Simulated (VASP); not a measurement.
# A VASP study of HfCr (r2SCAN): structure first, properties next

Aim: relax HfCr, then compute properties on the relaxed cell. The steps: rough relaxation of the start cell, relaxing cell and atoms (r2SCAN), density, ELF and potential (r2SCAN), band structure (r2SCAN) and density of states (r2SCAN). The cell is invented: it takes the structure of a Materials Project entry for HfTi (space group 187 there), with some of its atoms replaced by other elements, volume scaled by an estimate. It may not be a known or stable phase. Left out of this account: 6 further runs (self-consistent run: a volume scan without its fit).

Method: r2SCAN, spin-polarised from a ferromagnetic start (one magnetic atom a cell); plane waves and PAW (Hf_pv, Cr_pv), in the first sound run; inputs show where later runs differ, in VASP 6.6.1.

## Step 1: Starting point

Before any relaxation, the start is as follows. It takes space group P-6m2 (No. 187, hexagonal). The conventional cell has a = 2.988 Å, b = 2.988 Å, c = 4.676 Å, α = 90.00°, β = 90.00°, γ = 120.00°. Hf has 6 Cr at 2.91 Å and 6 Hf at 2.99 Å nearest. Nearest to Cr lie 6 Hf at 2.91 Å and 6 Cr at 2.99 Å. It derives from HfTi. it takes the structure of a Materials Project entry for HfTi (space group 187 there), with some of its atoms replaced by other elements, volume scaled by an estimate. Farther neighbours are not listed.

Coordinates:

```xyz
2
Lattice="2.9881 0.0000 0.0000 -1.4941 2.5878 0.0000 0.0000 0.0000 4.6758" Properties=species:S:1:pos:R:3 pbc="T T T"
Hf    1.4941    0.8626    2.3379
Cr    0.0000    1.7252    0.0000
```

## Step 2: Rough relaxation of the start cell

The start is only an estimate, so a cheap relaxation brings it near a minimum before any careful run. r2SCAN adds the kinetic-energy density, costs more than a GGA and is run with LASPH.

The input, INCAR:

```
SYSTEM = HfCr
PREC = Normal
ENCUT = 400
EDIFF = 1E-05
NELM = 60
ISMEAR = 0
SIGMA = 0.05
LREAL = .FALSE.
ALGO = Normal
METAGGA = R2SCAN
LASPH = .TRUE.
NBANDS = 18
ISPIN = 2
MAGMOM = 0 3
LMAXMIX = 4
LORBIT = 11
LWAVE = .FALSE.
LCHARG = .FALSE.
IBRION = 2
NSW = 40
ISIF = 3
EDIFFG = -0.04
```

The input, POSCAR:

```
HfCr
1.0
    2.9881100000      0.0000000000      0.0000000000
   -1.4940550000      2.5877800000      0.0000000000
    0.0000000000      0.0000000000      4.6758480000
Hf Cr
1 1
Direct
    0.6666666700      0.3333333300      0.5000000000
    0.3333333300      0.6666666700      0.0000000000
```

The input, KPOINTS:

```
Automatic mesh
0
Gamma
6 6 4
0 0 0
```

Potentials, in the order of the species: Hf_pv and Cr_pv (PBE family, release 64).

The run is started by

```console
$ mpirun -np 1 vasp_std
```

What it wrote:

```text
[banner, memory and clock lines left out]
running    1 mpi-ranks, on    1 nodes
 distrk:  each k-point on    1 cores,    1 groups
 distr:  one band on    1 cores,    1 groups

 POSCAR found type information on POSCAR HfCr
 POSCAR found :  2 types and       2 ions
|                                                                             |
|               ----> ADVICE to this user running VASP <----                  |
|                                                                             |
|     You enforced a specific xc type in the INCAR file but a different       |
|     [... a line on the potential file left out ...]
|     I HOPE YOU KNOW WHAT YOU ARE DOING!                                     |
|                                                                             |

 LDA part: xc-table for (None), standard interpolation
 POSCAR, INCAR and KPOINTS ok, starting setup
 FFT: planning ... GRIDC
 FFT: planning ... GRID_SOFT
 FFT: planning ... GRID
 WAVECAR not read
 entering main loop
       N       E                     dE             d eps       ncg     rms          rms(c)
DAV:   1     0.927374049186E+02    0.92737E+02   -0.11599E+04  1512   0.108E+03
DAV:   2    -0.606478586520E+02   -0.15339E+03   -0.15056E+03  1622   0.334E+02
DAV:   3    -0.661124071336E+02   -0.54645E+01   -0.53103E+01  1720   0.598E+01
DAV:   4    -0.662292714696E+02   -0.11686E+00   -0.11653E+00  1800   0.821E+00
DAV:   5    -0.662342197456E+02   -0.49483E-02   -0.49010E-02  2222   0.139E+00    0.724E+01
DAV:   6    -0.700583534826E+02   -0.38241E+01   -0.13867E+02  1796   0.656E+01    0.619E+01
DAV:   7    -0.617116671833E+02    0.83467E+01   -0.16608E+02  1844   0.595E+01    0.555E+01
DAV:   8    -0.587393479648E+02    0.29723E+01   -0.15550E+01  1814   0.156E+01    0.184E+01
DAV:   9    -0.590873351473E+02   -0.34799E+00   -0.13082E+00  1736   0.559E+00    0.161E+01
DAV:  10    -0.590402049518E+02    0.47130E-01   -0.12867E+00  1914   0.591E+00    0.932E+00
DAV:  11    -0.592065778514E+02   -0.16637E+00   -0.49689E-01  1886   0.252E+00    0.605E+00
DAV:  12    -0.592722172357E+02   -0.65639E-01   -0.28268E-01  1902   0.242E+00    0.466E+00
DAV:  13    -0.593139871090E+02   -0.41770E-01   -0.10489E-01  1928   0.126E+00    0.341E+00
DAV:  14    -0.593252033219E+02   -0.11216E-01   -0.74554E-02  1644   0.151E+00    0.358E+00
DAV:  15    -0.593254591272E+02   -0.25581E-03   -0.18551E-01  1846   0.169E+00    0.145E+00
DAV:  16    -0.593368564348E+02   -0.11397E-01   -0.65042E-02  1764   0.112E+00    0.173E+00
DAV:  17    -0.593368332106E+02    0.23224E-04   -0.13142E-02  1712   0.606E-01    0.803E-01
DAV:  18    -0.593366985972E+02    0.13461E-03   -0.43358E-03  1808   0.402E-01    0.259E-01
DAV:  19    -0.593366515288E+02    0.47068E-04   -0.55812E-04  1720   0.133E-01    0.264E-01
DAV:  20    -0.593372228982E+02   -0.57137E-03   -0.28215E-03  1694   0.244E-01    0.787E-02
DAV:  21    -0.593371970051E+02    0.25893E-04   -0.34469E-04  1596   0.112E-01    0.465E-02
DAV:  22    -0.593372167379E+02   -0.19733E-04   -0.18734E-05  1344   0.304E-02    0.412E-02
DAV:  23    -0.593372337372E+02   -0.16999E-04   -0.29946E-05  1518   0.242E-02    0.944E-03
DAV:  24    -0.593372220061E+02    0.11731E-04   -0.49581E-06   826   0.116E-02    0.116E-02
DAV:  25    -0.593372249337E+02   -0.29275E-05   -0.36956E-07   802   0.426E-03
   1 F= -.59337225E+02 E0= -.59336496E+02  d E =-.593372E+02  mag=     2.7907
 curvature:   0.00 expect dE= 0.000E+00 dE for cont linesearch  0.000E+00
 trial: gam= 0.00000 g(F)=  0.461E-44 g(S)=  0.142E+00 ort = 0.000E+00 (trialstep = 0.100E+01)
 search vector abs. value=  0.142E+00
 bond charge predicted
       N       E                     dE             d eps       ncg     rms          rms(c)
DAV:   1    -0.632636573977E+02   -0.39264E+01   -0.51027E+01  1532   0.660E+01    0.727E+02
DAV:   2    -0.771874554327E+02   -0.13924E+02   -0.27120E+02  2126   0.878E+01    0.845E+02
DAV:   3    -0.590631455653E+02    0.18124E+02   -0.14364E+02  1964   0.591E+01    0.276E+02
DAV:   4    -0.676066193883E+02   -0.85435E+01   -0.95679E+01  1994   0.453E+01    0.186E+02
DAV:   5    -0.590203773947E+02    0.85862E+01   -0.44479E+01  1974   0.307E+01    0.165E+02
DAV:   6    -0.594487566565E+02   -0.42838E+00   -0.12261E+00  1710   0.672E+00    0.136E+02
DAV:   7    -0.594363165740E+02    0.12440E-01   -0.86064E-02  2146   0.150E+00    0.116E+02
DAV:   8    -0.594457635275E+02   -0.94470E-02   -0.66025E-02  1764   0.106E+00    0.878E+01
DAV:   9    -0.594069361684E+02    0.38827E-01   -0.12231E-01  1730   0.166E+00    0.356E+01
DAV:  10    -0.593894237362E+02    0.17512E-01   -0.55259E-02  1900   0.168E+00    0.256E+00
DAV:  11    -0.594007181696E+02   -0.11294E-01   -0.29008E-02  1836   0.799E-01    0.179E+00
DAV:  12    -0.594052467067E+02   -0.45285E-02   -0.10424E-02  1636   0.453E-01    0.107E+00
DAV:  13    -0.594063931176E+02   -0.11464E-02   -0.29576E-03  1838   0.327E-01    0.530E-01
DAV:  14    -0.594067866135E+02   -0.39350E-03   -0.22609E-03  1886   0.284E-01    0.351E-01
DAV:  15    -0.594072127891E+02   -0.42618E-03   -0.15771E-03  1624   0.171E-01    0.685E-02
DAV:  16    -0.594072815374E+02   -0.68748E-04   -0.33763E-04  1670   0.106E-01    0.485E-02
DAV:  17    -0.594072460045E+02    0.35533E-04   -0.80790E-05  1698   0.434E-02    0.541E-02
DAV:  18    -0.594072464142E+02   -0.40972E-06   -0.79150E-06   844   0.162E-02
   2 F= -.59407246E+02 E0= -.59406727E+02  d E =-.700215E-01  mag=     2.9577
[...]
3 F= -.59407855E+02 E0= -.59407446E+02  d E =-.706300E-01  mag=     2.9573
[...]
4 F= -.59418746E+02 E0= -.59416997E+02  d E =-.108914E-01  mag=     2.9213
[...]
5 F= -.59418920E+02 E0= -.59417423E+02  d E =-.110649E-01  mag=     2.9360
[...]
6 F= -.59418932E+02 E0= -.59417519E+02  d E =-.110768E-01  mag=     2.9393
 curvature:  -0.52 expect dE=-0.386E-03 dE for cont linesearch -0.150E-06
 trial: gam=-0.03833 g(F)=  0.301E-42 g(S)=  0.744E-03 ort =-0.960E-04 (trialstep = 0.960E+00)
 search vector abs. value=  0.798E-03
 bond charge predicted
       N       E                     dE             d eps       ncg     rms          rms(c)
DAV:   1    -0.594336172026E+02   -0.14677E-01   -0.24315E-01  1534   0.505E+00    0.180E+00
DAV:   2    -0.594463143787E+02   -0.12697E-01   -0.40945E-01  1748   0.411E+00    0.288E+00
DAV:   3    -0.594181519592E+02    0.28162E-01   -0.20612E-01  1808   0.241E+00    0.328E-01
DAV:   4    -0.594189796644E+02   -0.82771E-03   -0.34105E-03  1602   0.386E-01    0.160E-01
DAV:   5    -0.594189655125E+02    0.14152E-04   -0.37909E-04  1838   0.137E-01    0.104E-01
DAV:   6    -0.594189836319E+02   -0.18119E-04   -0.48719E-05  1872   0.447E-02    0.589E-02
DAV:   7    -0.594190421594E+02   -0.58527E-04   -0.16662E-05  1570   0.261E-02    0.317E-02
DAV:   8    -0.594190558535E+02   -0.13694E-04   -0.21403E-06   810   0.104E-02    0.174E-02
DAV:   9    -0.594190562641E+02   -0.41058E-06   -0.11862E-06   792   0.668E-03
   7 F= -.59419056E+02 E0= -.59417901E+02  d E =-.124452E-03  mag=     2.9361
 trial-energy change:   -0.000124  1 .order   -0.000217   -0.000718    0.000285
 step:   0.5588(harm=  0.6877)  dis= 0.00000  next Energy=   -59.419122 (dE=-0.191E-03)
 reached required accuracy - stopping structural energy minimisation
```

Elapsed: 9.6 min, on 1 MPI rank of AMD EPYC 7R43, shared host; peak memory 0.1 GiB.

The logs omit lines about the potential files and the build; timing stands in the text.

OUTCAR, selected parts (step 2):

```text
ion  position               nearest neighbor table
   1  0.667  0.333  0.500-   2 2.91   2 2.91   2 2.91   2 2.91   2 2.91   2 2.91
   2  0.333  0.667  0.000-   1 2.91   1 2.91   1 2.91   1 2.91   1 2.91   1 2.91

  LATTYP: Found a hexagonal cell.
 ALAT       =     2.9881100000
 C/A-ratio  =     1.5648178949

 Subroutine GETGRP returns: Found 12 space group operations
 (whereof 12 operations were pure point group operations)

The static configuration has the point symmetry D_3h.

 Found     21 irreducible k-points:

   k-points           NKPTS =     21   k-points in BZ     NKDIM =     21   number of bands    NBANDS=     18

   dimension x,y,z NGX =    16 NGY =   16 NGZ =   24
   dimension x,y,z NGXF=    32 NGYF=   32 NGZF=   48

   ENCUT  =  400.0 eV  29.40 Ry    5.42 a.u.   4.87  4.87  7.63*2*pi/ulx,y,z

   NELECT =      22.0000    total number of electrons

 k-points in reciprocal lattice and weights: Automatic mesh
   0.00000000  0.00000000  0.00000000       0.007
   0.16666667  0.00000000  0.00000000       0.042
   0.33333333  0.00000000  0.00000000       0.042
   0.50000000  0.00000000  0.00000000       0.021
   0.16666667  0.16666667  0.00000000       0.042
   0.33333333  0.16666667  0.00000000       0.083
   0.33333333  0.33333333  0.00000000       0.014
   0.00000000  0.00000000  0.25000000       0.014
   0.16666667  0.00000000  0.25000000       0.083
[...]
0.33333333  0.16666667  0.50000000       0.083
   0.33333333  0.33333333  0.50000000       0.014

 average (electrostatic) potential at core
       1 -41.7261       2 -74.9183

 E-fermi :   5.9698

 spin component 1
 k-point     1 :       0.0000    0.0000    0.0000
  band No.  band energies     occupation
    ...
      8       2.2751      1.00000
      9       4.4419      1.00000
     10       4.4423      1.00000
     11       4.6878      1.00000
     12       4.6879      1.00000
     13       6.3871      0.00000
     14       7.0287      0.00000
     15       7.4364      0.00000
     16       8.0727      0.00000
     17      10.9752      0.00000
    ...

 k-point     2 :       0.1667    0.0000    0.0000
  band No.  band energies     occupation
    ...
      8       2.7276      1.00000
      9       4.1535      1.00000
     10       4.2414      1.00000
     11       4.5370      1.00000
     12       4.7352      1.00000
     13       6.4588      0.00000
     14       6.5773      0.00000
     15       7.4356      0.00000
     16       7.6309      0.00000
     17       8.9095      0.00000
    ...

 k-point     3 :       0.3333    0.0000    0.0000
  band No.  band energies     occupation
    ...
      9       3.3524      1.00000
     10       3.9878      1.00000
     11       4.2488      1.00000
     12       5.3868      1.00000
     13       5.9335      0.84802
     14       6.4593      0.00000
     15       7.4244      0.00000
     16       8.3458      0.00000
     17      10.7421      0.00000
     18      11.1525      0.00000

 k-point     4 :       0.5000    0.0000    0.0000
  band No.  band energies     occupation
    ...
      9       2.9403      1.00000
     10       4.1111      1.00000
     11       4.2639      1.00000
     12       5.7584      1.00000
     13       5.7781      1.00000
     14       6.6730      0.00000
     15       7.3648      0.00000
     16       8.1739      0.00000
     17      10.6733      0.00000
     18      13.2280      0.00000

 k-point     5 :       0.1667    0.1667    0.0000
  band No.  band energies     occupation
    ...
      8       3.2224      1.00000
      9       3.5968      1.00000
     10       3.7345      1.00000
     11       4.2799      1.00000
     12       5.2962      1.00000
     13       6.1087      0.00004
     14       6.7165      0.00000
     15       7.4352      0.00000
     16       7.6329      0.00000
     17      10.4101      0.00000
    ...

 k-point     6 :       0.3333    0.1667    0.0000
  band No.  band energies     occupation
    ...
      8       2.9834      1.00000
      9       3.1219      1.00000
     10       3.7779      1.00000
     11       4.0970      1.00000
     12       5.9219      0.91231
     13       6.0069      0.14729
     14       6.9257      0.00000
     15       7.4303      0.00000
     16       8.2934      0.00000
     17       9.8305      0.00000
    ...

  Total        0.0489366      0.0489366      0.0432411      0.0000000      0.0000000      0.0000000
  in kB        2.0797908      2.0797922      1.8377339      0.0000000      0.0000000      0.0000000
  external PRESSURE =       1.9991056 kB  Pullay stress =       0.0000000 kB

  energy-cutoff  :      400.00
  volume of cell :       37.70
      direct lattice vectors                 reciprocal lattice vectors
     3.102557627 -0.000000000 -0.000000000     0.322314722  0.186088428  0.000000000
    -1.551278813  2.686894647  0.000000000     0.000000000  0.372176855 -0.000000000
    -0.000000000  0.000000000  4.522244793     0.000000000 -0.000000000  0.221129117

 POSITION                                       TOTAL-FORCE (eV/Angst)
 -----------------------------------------------------------------------------------
      1.55128      0.89563      2.26112        -0.000000     -0.000000     -0.000000
     -0.00000      1.79126      4.52224         0.000000      0.000000      0.000000
 -----------------------------------------------------------------------------------
    total drift:                               -0.000028      0.000024     -0.000000

  FREE ENERGIE OF THE ION-ELECTRON SYSTEM (eV)
  ---------------------------------------------------
  free  energy   TOTEN  =       -59.4190562641 eV

  energy  without entropy=      -59.4167465916  energy(sigma->0) =      -59.41790143

 reached required accuracy - stopping structural energy minimisation

 total charge
# of ion       s       p       d       tot
------------------------------------------
    1        0.420   6.454   1.570   8.444
    2        0.539   6.224   4.045  10.808
--------------------------------------------------
tot          0.958  12.678   5.616  19.252

 magnetization (x)
# of ion       s       p       d       tot
------------------------------------------
    1       -0.022  -0.080  -0.254  -0.356
    2        0.053   0.047   3.121   3.221
--------------------------------------------------
tot          0.032  -0.034   2.867   2.865

[... 6 further parts left out ...]
```

CONTCAR:

```
HfCr
   1.00000000000000
     3.1025576269315733   -0.0000000000000000   -0.0000000000000000
    -1.5512788134657867    2.6868946470528954    0.0000000000000000
    -0.0000000000000000    0.0000000000000000    4.5222447932556662
  Hf              Cr
     1     1
Direct
     0.6666666699999979    0.3333333300000021    0.5000000000000000
     0.3333333300000021    0.6666666699999979    1.0000000000000000
```

The cell holds one magnetic atom, so no antiferromagnetic order fits into it. The k-mesh is coarse for a metal. SCAN-type functionals tend to overstate the moments of itinerant magnets. Harder data sets than Hf_pv exist (the GW ones), and pressures, volumes and forces can shift noticeably with them. This relaxation is a rough one on cheap settings, only to bring the start near its minimum. The PAW data sets were made with PBE, which is usual practice but a small mismatch for other functionals. The run keeps the 12 symmetry operations of its start, so it cannot find a distortion of lower symmetry.

Relaxation path:

```
step  energy less that of the first step (eV)  largest force (eV/Å)  pressure (GPa)  volume (Å³)
   1                                   0.0000                0.0000            4.34        36.16
   2                                  -0.0700                0.0000           -2.38        38.75
   3                                  -0.0706                0.0000           -1.85        38.53
   4                                  -0.0815                0.0000           -0.31        37.83
   5                                  -0.0817                0.0000           -0.21        37.89
   6                                  -0.0817                0.0000           -0.39        37.92
   7                                  -0.0818                0.0000            0.20        37.70
```

```
conventional cell, symmetrised  before  after  change
                         a (Å)   2.988  3.103  +3.8 %
                         b (Å)   2.988  3.103  +3.8 %
                         c (Å)   4.676  4.522  -3.3 %
              volume (Å³/atom)   18.08  18.85  +4.3 %
```

Final coordinates:

```
Hf Cr
1.0
     3.10256    0.00000    0.00000
    -1.55128    2.68689    0.00000
     0.00000    0.00000    4.52224
Hf Cr
1 1
Cartesian
  1.5513 0.8956 2.2611
  0.0000 1.7913 0.0000
```

Numbers from this step:

- electrons: 22
- bands: 18
- irreducible k-points: 21
- symmetry operations: 12
- free energy (TOTEN): -59.4191 eV
- energy at zero smearing: -59.4179 eV
- Fermi energy: 5.970 eV
- pressure: 0.1999 GPa
- moment of the cell, from the last line of the log: 2.936 μB
- metallic: yes
- SCF cycles over all ionic steps: 84

Spin moment in the PAW sphere by atom:

```
atom  spin moment in the PAW sphere (μB)
 Hf1                               -0.36
 Cr2                                3.22
```

It ends with forces that vanish by symmetry and a pressure of 0.20 GPa.

(Continued in part 2 of 5.)

[Lines on the potential files, build, host, timing and source positions are cut from VASP's logs without a mark.]

[Logs are printed without paths, hosts, clocks, repeated set-up lines and the standing remarks that a program may print on its own settings, such as how far it seeks lower states.]

[Hosts, paths, dates, database ids (printed as entryN), source tags and the programs' standing remarks are cut or masked in the printed files.]

[A measured line is paired with the nearest computed mode of its activity, which favours agreement.]

[In band tables of VASP the shares of atoms and orbitals are scaled to a sum of 1 inside the atoms' spheres.]
